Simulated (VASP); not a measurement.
Given:

```
CuCl
1.0
    0.00000     2.67446     2.67446
    2.67446     0.00000     2.67446
    2.67446     2.67446     0.00000
Cu Cl
1 1
Direct
  0.00000   0.00000   0.00000
  0.25000   0.25000   0.25000
```

All values below come from r2SCAN meta-GGA, VASP's PBE PAW potentials (set 64) (plane waves; VASP). Run with 400 eV cut-off, 10×10×10 Γ-centred mesh, tetrahedra with Blöchl corrections, potentials Cu Cl.

Task: Give the energies of bands 2 to 11 at the high-symmetry points, in eV from the valence-band maximum.

Result: 
| band | Γ | X | U | L | W |
|---|---|---|---|---|---|
| 2 | -5.35 | -7.05 | -6.71 | -7.11 | -6.48 |
| 3 | -5.35 | -5.48 | -6.06 | -5.33 | -6.24 |
| 4 | -5.35 | -5.48 | -5.41 | -5.33 | -5.56 |
| 5 | -1.58 | -1.74 | -1.84 | -1.50 | -1.81 |
| 6 | -1.58 | -1.44 | -1.51 | -1.50 | -1.69 |
| 7 | 0.00 | -1.38 | -1.42 | -1.46 | -1.39 |
| 8 | 0.00 | -1.19 | -1.09 | -0.61 | -1.19 |
| 9 | 0.00 | -1.19 | -0.94 | -0.61 | -0.84 |
| 10 | 0.96 | 3.65 | 4.51 | 3.35 | 5.32 |
| 11 | 7.20 | 4.90 | 5.65 | 7.31 | 5.90 |

The gap is direct, 0.96 eV, from the valence maximum at Γ to the conduction minimum at Γ.

The structure was generated: CuCl was put into the zinc blende type (F-43m), which need not be its known phase. It was relaxed first.
